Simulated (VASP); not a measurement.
# KYS3 (Pm-3m) in VASP: a series of runs

KYS3 is run at these levels: r2SCAN; tasks: single point.

Everything below comes from runs of VASP 6.6.1. Logs are shortened: lines on timing, memory, paths and dates and some standing lists are left out, and cuts for length are marked.

### 1 The cell of the first run

Symmetry: Pm-3m, No. 221, cubic system. The conventional cell has a = 5.296 Å, b = 5.296 Å, c = 5.296 Å, α = 90.00°, β = 90.00°, γ = 90.00°. Within 4.9 Å of K (site symmetry m-3m) lie 12 S at 3.74 Å and 8 Y at 4.59 Å. Within 3.5 Å of Y (site symmetry m-3m) lie 6 S at 2.65 Å. Within 3.5 Å of S (site symmetry 4/mmm) lie 2 Y at 2.65 Å.

### 2 Single point, r2SCAN

The input, POSCAR:

```
KYS3
1.0
    5.2955986054      0.0000000000      0.0000000000
    0.0000000000      5.2955986054      0.0000000000
    0.0000000000      0.0000000000      5.2955986054
K Y S
1 1 3
Direct
    0.0000000000      0.0000000000      0.0000000000
    0.5000000000      0.5000000000      0.5000000000
    0.5000000000      0.5000000000      0.0000000000
    0.0000000000      0.5000000000      0.5000000000
    0.5000000000      0.0000000000      0.5000000000
```

The input, INCAR.step1:

```
SYSTEM = KYS3
PREC = Accurate
ENCUT = 520
ISMEAR = -1
SIGMA = 0.02
LREAL = .FALSE.
LASPH = .TRUE.
NELM = 100
NBANDS = 27
GGA = PE
ALGO = Normal
EDIFF = 1E-4
LWAVE = .TRUE.
LCHARG = .FALSE.
```

The input, INCAR.step2:

```
SYSTEM = KYS3
PREC = Accurate
ENCUT = 520
EDIFF = 1E-6
ISMEAR = -1
SIGMA = 0.02
LREAL = .FALSE.
LASPH = .TRUE.
NELM = 100
ALGO = Normal
ISIF = 2
LWAVE = .FALSE.
LCHARG = .FALSE.
METAGGA = R2SCAN
LMIXTAU = .TRUE.
NBANDS = 27
ISTART = 1
```

The input, KPOINTS:

```
regular mesh
0
G
  5 5 5
  0 0 0
```

Potentials or basis: VASP PAW PBE potentials, release 64 (K_sv, Y_sv, S).

The run is started by

```sh
cat potpaw_PBE.64/K_sv/POTCAR potpaw_PBE.64/Y_sv/POTCAR potpaw_PBE.64/S/POTCAR > POTCAR
cp INCAR.step1 INCAR
mpirun -np 1 vasp_std > vasp.out
cp INCAR.step2 INCAR
mpirun -np 1 vasp_std > vasp.out
```

OUTCAR:

```text
SYSTEM = KYS3
   PREC = Accurate
   ENCUT = 520
   EDIFF = 1E-6
   ISMEAR = -1
   LREAL = .FALSE.
   LASPH = .TRUE.
   NELM = 100
   ISIF = 2
   METAGGA = R2SCAN
   ISTART = 1

 ion  position               nearest neighbor table
   1  0.000  0.000  0.000-
   2  0.500  0.500  0.500-   3 2.65   4 2.65   5 2.65   3 2.65   5 2.65   4 2.65
   3  0.500  0.500  0.000-   2 2.65   2 2.65
   4  0.000  0.500  0.500-   2 2.65   2 2.65
   5  0.500  0.000  0.500-   2 2.65   2 2.65

  LATTYP: Found a simple cubic cell.
 ALAT       =     5.2955986054

  Lattice vectors:

 A1 = (   5.2955986054,   0.0000000000,   0.0000000000)
 A2 = (   0.0000000000,   5.2955986054,   0.0000000000)
 A3 = (   0.0000000000,   0.0000000000,   5.2955986054)

Analysis of symmetry for initial positions (statically):
=====================================================================
 Subroutine PRICEL returns:
 Original cell was already a primitive cell.

 Routine SETGRP: Setting up the symmetry group for a
 simple cubic supercell.

 Subroutine GETGRP returns: Found 48 space group operations
 (whereof 48 operations were pure point group operations)
 out of a pool of 48 trial point group operations.

The static configuration has the point symmetry O_h .

Analysis of symmetry for dynamics (positions and initial velocities):
=====================================================================
 Subroutine PRICEL returns:
 Original cell was already a primitive cell.

 Routine SETGRP: Setting up the symmetry group for a
 simple cubic supercell.

 Subroutine GETGRP returns: Found 48 space group operations
 (whereof 48 operations were pure point group operations)
 out of a pool of 48 trial point group operations.

The dynamic configuration has the point symmetry O_h .

 Subroutine INISYM returns: Found 48 space group operations
 (whereof 48 operations are pure point group operations),
 and found     1 'primitive' translations

----------------------------------------------------------------------------------------

                                     Primitive cell

  volume of cell :     148.5064

  direct lattice vectors                    reciprocal lattice vectors
     5.295598605  0.000000000  0.000000000     0.188836065  0.000000000  0.000000000
     0.000000000  5.295598605  0.000000000     0.000000000  0.188836065  0.000000000
     0.000000000  0.000000000  5.295598605     0.000000000  0.000000000  0.188836065

  length of vectors
     5.295598605  5.295598605  5.295598605     0.188836065  0.188836065  0.188836065

  position of ions in fractional coordinates (direct lattice)
     0.000000000  0.000000000  0.000000000
     0.500000000  0.500000000  0.500000000
     0.500000000  0.500000000  0.000000000
     0.000000000  0.500000000  0.500000000
     0.500000000  0.000000000  0.500000000

  ion indices of the primitive-cell ions
   primitive index   ion index
                 1           1
                 2           2
                 3           3
                 4           4
                 5           5

----------------------------------------------------------------------------------------

 KPOINTS: regular mesh

Automatic generation of k-mesh.
 Grid dimensions read from file:
 generate k-points for:    5    5    5

 Generating k-lattice:

  Cartesian coordinates                     Fractional coordinates (reciprocal lattice)
     0.037767213  0.000000000  0.000000000     0.200000000  0.000000000  0.000000000
     0.000000000  0.037767213  0.000000000     0.000000000  0.200000000  0.000000000
     0.000000000  0.000000000  0.037767213     0.000000000  0.000000000  0.200000000

  Length of vectors
     0.037767213  0.037767213  0.037767213

  Shift w.r.t. Gamma in fractional coordinates (k-lattice)
     0.000000000  0.000000000  0.000000000

 Subroutine IBZKPT returns following result:
 ===========================================

 Found     10 irreducible k-points:

 Following reciprocal coordinates:
            Coordinates               Weight
  0.000000  0.000000  0.000000      1.000000
  0.200000  0.000000  0.000000      6.000000
  0.400000  0.000000  0.000000      6.000000
  0.200000  0.200000  0.000000     12.000000
  0.400000  0.200000  0.000000     24.000000
  0.400000  0.400000  0.000000     12.000000
  0.200000  0.200000  0.200000      8.000000
  0.400000  0.200000  0.200000     24.000000
  0.400000  0.400000  0.200000     24.000000
  0.400000  0.400000  0.400000      8.000000
   k-points           NKPTS =     10   k-points in BZ     NKDIM =     10   number of bands    NBANDS=     27
   number of dos      NEDOS =    301   number of ions     NIONS =      5
   total plane-waves  NPLWV =  64000
   dimension x,y,z NGX =    40 NGY =   40 NGZ =   40
   dimension x,y,z NGXF=    80 NGYF=   80 NGZF=   80
   ions per type =               1   1   3
   NGX,Y,Z   is equivalent  to a cutoff of  12.56, 12.56, 12.56 a.u.
   NGXF,Y,Z  is equivalent  to a cutoff of  25.11, 25.11, 25.11 a.u.
 SYSTEM =  KYS3
   PREC   = accura    normal or accurate (medium, high low for compatibility)
   ISTART =      1    job   : 0-new  1-cont  2-samecut
   ICHARG =      0    charge: 1-file 2-atom 10-const
   ISPIN  =      1    spin polarized calculation?
   LNONCOLLINEAR =      F non collinear calculations
   LSORBIT =      F    spin-orbit coupling
   LASPH  =      T    aspherical Exc in radial PAW
   ENCUT  =  520.0 eV  38.22 Ry    6.18 a.u.   9.85  9.85  9.85*2*pi/ulx,y,z
   NELM   =    100;   NELMIN=  2; NELMDL=  0     # of ELM steps
   EDIFF  = 0.1E-05   stopping-criterion for ELM
   LREAL  =      F    real-space projection
   EDIFFG = 0.1E-04   stopping-criterion for IOM
   NSW    =      0    number of steps for IOM
   IBRION =     -1    ionic relax: 0-MD 1-quasi-New 2-CG
   NFREE  =      0    steps in history (QN), initial steepest desc. (CG)
   ISIF   =      2    stress and relaxation
   ISYM   =      2    0-nonsym 1-usesym 2-fastsym
   POTIM  = 0.5000    time-step for ionic-motion
   TEBEG  =    0.0;   TEEND  =   0.0 temperature during run
   PSTRESS=    0.0 pullay stress
   NELECT =      38.0000    total number of electrons
   NUPDOWN=      -1.0000    fix difference up-down
   EMIN   =  10.00;   EMAX   =-10.00  energy-range for DOS
   EFERMI =   0.00;   METHOD = LEGACY
   ISMEAR =    -1;   SIGMA  =   0.02  broadening in eV -4-tet -1-fermi 0-gaus
   EFERMI_NEDOS =   21; number of points for ismear=-14 and -15
   IALGO  =     38    algorithm
   IMIX   =      4    mixing-type and parameters
     AMIX     =   0.40;   BMIX     =  1.00
     AMIX_MAG =   1.60;   BMIX_MAG =  1.00
  volume/ion in A,a.u.               =      29.70       200.43
  Fermi-wavevector in a.u.,A,eV,Ry     =   1.039332  1.964053 14.697163  1.080211
  Thomas-Fermi vector in A             =   2.173857
   LORBIT       =      0    0 simple, 1 ext, 2 COOP (PROOUT), +10 PAW based schemes
   METAGGA = R2SCAN    functional components
   LHFCALC =     F    Hartree Fock is set to
   AEXX    =    0.0000 exact exchange contribution
   IVDW    =     0    specifies the selected vdW correction
   LEPSILON=     F    determine dielectric tensor
   LRPA    =     F    only Hartree local field effects (RPA)
 non-spin polarized calculation
  energy-cutoff  :      520.00
  volume of cell :      148.51
 maximum number of plane-waves:      4016
 NGX is ok and might be reduce to    40
   NGX = 19   NGY = 19   NGZ = 19

 number of electron      38.0000010 magnetization

 Free energy of the ion-electron system (eV)
  ---------------------------------------------------
  ext. energy  EPLUGINS =         0.00000000
  ---------------------------------------------------
  free energy    TOTEN  =       -56.33946656 eV

  energy without entropy =      -56.32463371  energy(sigma->0) =      -56.33205013

 E-fermi :   0.1966     XC(G=0):  -8.5987

 val. band max:        0.1849161530   @ k =   0.4000   0.2000   0.0000
 cond. band min:       0.2443689381   @ k =   0.4000   0.0000   0.0000
 fundamental gap:      0.0594527851
 Fermi energy:         0.1966325748

 k-point     1 :       0.0000    0.0000    0.0000
  band No.  band energies     occupation
      1     -41.8702      2.00000
      2     -29.9476      2.00000
      3     -21.3025      2.00000
      4     -21.3025      2.00000
      5     -21.3025      2.00000
      6     -12.6472      2.00000
[... 19 lines left out ...]
     26       5.9953      0.00000
     27       6.6918      0.00000

 k-point     2 :       0.2000    0.0000    0.0000
  band No.  band energies     occupation
      1     -41.8701      2.00000
      2     -29.9476      2.00000
      3     -21.3180      2.00000
      4     -21.3023      2.00000
      5     -21.3023      2.00000
      6     -12.6661      2.00000
[... 19 lines left out ...]
     26       6.5666      0.00000
     27       6.9992      0.00000

 k-point     3 :       0.4000    0.0000    0.0000
  band No.  band energies     occupation
      1     -41.8699      2.00000
      2     -29.9474      2.00000
      3     -21.3427      2.00000
      4     -21.3018      2.00000
      5     -21.3018      2.00000
      6     -12.6945      2.00000
[... 19 lines left out ...]
     26       7.0450      0.00000
     27       7.2827      0.00000

 k-point     4 :       0.2000    0.2000    0.0000
  band No.  band energies     occupation
      1     -41.8700      2.00000
      2     -29.9475      2.00000
      3     -21.3177      2.00000
      4     -21.3176      2.00000
      5     -21.3020      2.00000
      6     -12.6678      2.00000
[... 19 lines left out ...]
     26       7.0590      0.00000
     27       7.4628      0.00000
[... 96 lines left out ...]
      4     -21.3170      2.00000
      5     -21.3169      2.00000
      6     -12.6780      2.00000
[... 19 lines left out ...]
     26       7.8372      0.00000
     27       8.1976      0.00000

 k-point     9 :       0.4000    0.4000    0.2000
  band No.  band energies     occupation
      1     -41.8694      2.00000
      2     -29.9472      2.00000
      3     -21.3416      2.00000
      4     -21.3416      2.00000
      5     -21.3165      2.00000
      6     -12.6675      2.00000
[... 19 lines left out ...]
     26       8.2115      0.00000
     27       8.4092      0.00000

 k-point    10 :       0.4000    0.4000    0.4000
  band No.  band energies     occupation
      1     -41.8692      2.00000
      2     -29.9470      2.00000
      3     -21.3411      2.00000
      4     -21.3411      2.00000
      5     -21.3411      2.00000
      6     -12.6601      2.00000
[... 19 lines left out ...]
     26       7.7985      0.00000
     27       7.9759      0.00000

------------------------ aborting loop because EDIFF is reached ----------------------------------------

  FORCE on cell =-STRESS in cart. coord.  units (eV):
  Direction    XX          YY          ZZ          XY          YZ          ZX
  --------------------------------------------------------------------------------------
  -------------------------------------------------------------------------------------
  Total       -0.0438291     -0.0438291     -0.0438291      0.0000000      0.0000000      0.0000000
  in kB       -0.4728552     -0.4728552     -0.4728552      0.0000000      0.0000000      0.0000000
  external PRESSURE =      -0.4728552 kB  Pullay stress =       0.0000000 kB

 VOLUME and BASIS-vectors are now :
 -----------------------------------------------------------------------------
  energy-cutoff  :      520.00
  volume of cell :      148.51
      direct lattice vectors                 reciprocal lattice vectors
     5.295598605  0.000000000  0.000000000     0.188836065  0.000000000  0.000000000
     0.000000000  5.295598605  0.000000000     0.000000000  0.188836065  0.000000000
     0.000000000  0.000000000  5.295598605     0.000000000  0.000000000  0.188836065

 POSITION                                       TOTAL-FORCE (eV/Angst)
 -----------------------------------------------------------------------------------
      0.00000      0.00000      0.00000         0.000000      0.000000      0.000000
      2.64780      2.64780      2.64780         0.000000      0.000000      0.000000
      2.64780      2.64780      0.00000         0.000000      0.000000      0.000000
      0.00000      2.64780      2.64780         0.000000      0.000000      0.000000
      2.64780      0.00000      2.64780         0.000000      0.000000      0.000000
 -----------------------------------------------------------------------------------
    total drift:                                0.000000      0.000000     -0.000000

  FREE ENERGIE OF THE ION-ELECTRON SYSTEM (eV)
  ---------------------------------------------------
  free  energy   TOTEN  =       -56.3394665572 eV

  energy  without entropy=      -56.3246337069  energy(sigma->0) =      -56.33205013
```

Run time: 2.8 min. Hardware: 1 thread of Intel Xeon (Emerald Rapids), shared host; peak memory 0.29 GiB.

What came out:

| Item | Value |
| --- | --- |
| Free energy | -56.3395 eV |
| Pressure | 0.0 GPa |
| Band gap on the k mesh | zero (bands 19 and 20 overlap by 0.49 eV) |

Levels at points of the mesh, in eV from the Fermi level:
```csv
k point,band 15,band 16,band 17,band 18,band 19,band 20,band 21,band 22,band 23,band 24
"(0.00, 0.00, 0.00)",-0.30,-0.30,-0.30,0.21,0.21,0.21,3.67,3.67,3.67,4.91
```

Caveat: the PAW data sets were made with another functional, which shifts forces and pressure a little.

### 3 Single point, r2SCAN

This run uses another cell than the first one, of 29.11 Å³/atom.

Changes to POSCAR since step 2:

```diff
@@ -2,5 +2,5 @@
 1.0
-    5.2955986054      0.0000000000      0.0000000000
-    0.0000000000      5.2955986054      0.0000000000
-    0.0000000000      0.0000000000      5.2955986054
+    5.2600566043      0.0000000000      0.0000000000
+    0.0000000000      5.2600566043      0.0000000000
+    0.0000000000      0.0000000000      5.2600566043
 K Y S
```

The input, INCAR.step1:

```
SYSTEM = KYS3
  PREC = Accurate
  ENCUT = 520
  ISMEAR = -1
  SIGMA = 0.02
  LREAL = .FALSE.
  LASPH = .TRUE.
  NELM = 100
  NBANDS = 27
  GGA = PE
  ALGO = Normal
  EDIFF = 1E-4
  LWAVE = .TRUE.
  LCHARG = .FALSE.
```

The input, INCAR.step2:

```
SYSTEM = KYS3
  PREC = Accurate
  ENCUT = 520
  EDIFF = 1E-7
  ISMEAR = -1
  SIGMA = 0.02
  LREAL = .FALSE.
  LASPH = .TRUE.
  NELM = 100
  ALGO = Normal
  ISIF = 2
  LWAVE = .FALSE.
  LCHARG = .FALSE.
  METAGGA = R2SCAN
  LMIXTAU = .TRUE.
  NBANDS = 27
  ISTART = 1
```

The input, KPOINTS:

```
regular mesh
0
G
  4 4 4
  0 0 0
```

Potentials or basis: VASP PAW PBE potentials, release 64 (K_sv, Y_sv, S).

The run is started by

```sh
cat potpaw_PBE.64/K_sv/POTCAR potpaw_PBE.64/Y_sv/POTCAR potpaw_PBE.64/S/POTCAR > POTCAR
cp INCAR.step1 INCAR
mpirun -np 1 vasp_std > vasp.out
cp INCAR.step2 INCAR
mpirun -np 1 vasp_std > vasp.out
```

It took 65 s on 1 thread of Intel Xeon 8481C, shared host; peak memory 0.29 GiB.

It converged, with:

| Quantity | Value |
| --- | --- |
| Free energy | -56.3015 eV |
| Pressure | 1.0 GPa |
| Band gap on the k mesh | zero (bands 19 and 20 overlap by 0.58 eV) |

Levels at points of the mesh, in eV from the Fermi level:
| k point | band 17 | band 18 | band 19 | band 20 | band 21 | band 22 |
| --- | --- | --- | --- | --- | --- | --- |
| (0.00, 0.00, 0.00) | -0.41 | 0.14 | 0.14 | 0.14 | 3.58 | 3.58 |
| (0.50, 0.00, 0.00) | -1.17 | -0.71 | -0.04 | -0.04 | 3.71 | 5.60 |
| (0.50, 0.50, 0.00) | -0.92 | -0.92 | -0.89 | 0.50 | 5.67 | 5.67 |
| (0.50, 0.50, 0.50) | -2.20 | 0.52 | 0.52 | 0.52 | 5.53 | 6.75 |

Caveat: the PAW data sets were made with another functional, which shifts forces and pressure a little.

[end of part 1 of 2]

The gap in the log of VASP goes by the Fermi energy; the results here count the filled bands.